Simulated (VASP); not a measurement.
A convergence study with VASP on KCl (rock salt): one setting is varied, all else stays as given below, so the limit is that of these other settings.

```xyz
2
Lattice="0.0000 3.1450 3.1450 3.1450 0.0000 3.1450 3.1450 3.1450 0.0000" Properties=species:S:1:pos:R:3 pbc="T T T"
K      0.0000     0.0000     0.0000
Cl     3.1450     3.1450     3.1450
```

All values below come from PBE GGA, VASP's PBE PAW potentials (set 64) (plane waves; VASP). The tightest run used: 550 eV cut-off, 12×12×12 Monkhorst-Pack mesh, Gaussian smearing of 0.050 eV, potentials K_sv Cl.

Task: The settings run are 1×1×1 mesh; 2×2×2 mesh; 3×3×3 mesh; 4×4×4 mesh; 5×5×5 mesh; 6×6×6 mesh; 7×7×7 mesh; 8×8×8 mesh; 9×9×9 mesh; 10×10×10 mesh; 11×11×11 mesh; 12×12×12 mesh. From which on does the stress (every component) stay within 0.1 GPa of the tightest run?

Result: From 2×2×2 mesh on: it is off by 0.09 there and by no more than 0.1 in any finer run, while 1×1×1 mesh is off by 12.58.
| setting | E (eV/atom) | pressure (GPa) | irreducible k-points | difference judged (GPa) |
|---|---|---|---|---|
| 1×1×1 mesh | -1.9539 | 13.40 | 1 | 12.58 |
| 2×2×2 mesh | -3.4059 | 0.74 | 2 | 0.09 |
| 3×3×3 mesh | -3.4003 | 0.85 | 4 | 0.02 |
| 4×4×4 mesh | -3.4018 | 0.83 | 10 | 0.00 |
| 5×5×5 mesh | -3.4018 | 0.83 | 10 | 0.00 |
| 6×6×6 mesh | -3.4018 | 0.83 | 28 | 0.00 |
| 7×7×7 mesh | -3.4018 | 0.82 | 20 | 0.00 |
| 8×8×8 mesh | -3.4018 | 0.83 | 60 | 0.00 |
| 9×9×9 mesh | -3.4018 | 0.82 | 35 | 0.00 |
| 10×10×10 mesh | -3.4018 | 0.83 | 110 | 0.00 |
| 11×11×11 mesh | -3.4018 | 0.83 | 56 | 0.00 |
| 12×12×12 mesh | -3.4018 | 0.83 | 182 | 0.00 |

The compound is KCl in the rock salt structure. The cell was not relaxed at this level.
